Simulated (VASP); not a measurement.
A convergence study with VASP on Ba (space group Im-3m): a few settings are varied, all else stays as given below, so the limit is that of these other settings.

```xyz
1
Lattice="-2.4975 2.4975 2.4975 2.4975 -2.4975 2.4975 2.4975 2.4975 -2.4975" Properties=species:S:1:pos:R:3 pbc="T T T"
Ba     0.0000     0.0000     0.0000
```

These are PBE GGA, VASP's PBE PAW potentials (set 64) (plane waves; VASP) values and carry that method's errors. The last row used: 300 eV cut-off, 15×15×15 Γ-centred mesh, first-order Methfessel-Paxton smearing of 0.010 eV, potentials Ba_sv.

```tsv
setting	E (eV/atom)	pressure (GPa)	irreducible k-points
SIGMA = 1.0	-1.8623	0.28	120
SIGMA = 0.5	-1.9079	0.12	120
SIGMA = 0.3	-1.9080	0.17	120
SIGMA = 0.2	___	0.17	120
SIGMA = 0.1	-1.9079	___	120
SIGMA = 0.05	-1.9081	0.15	120
SIGMA = 0.02	-1.9081	0.15	120
SIGMA = 0.01	-1.9081	0.15	120
```

Q: Fill in the missing entries.

A: 
- SIGMA = 0.1, pressure (GPa): 0.16
- SIGMA = 0.2, E (eV/atom): -1.9077

Left out are rungs that failed or repeat a setting and relaxations that didn't move; long series are thinned to 24 rows.

The structure is a typed Ba crystal (space group no. 229). The cell was not relaxed at this level.
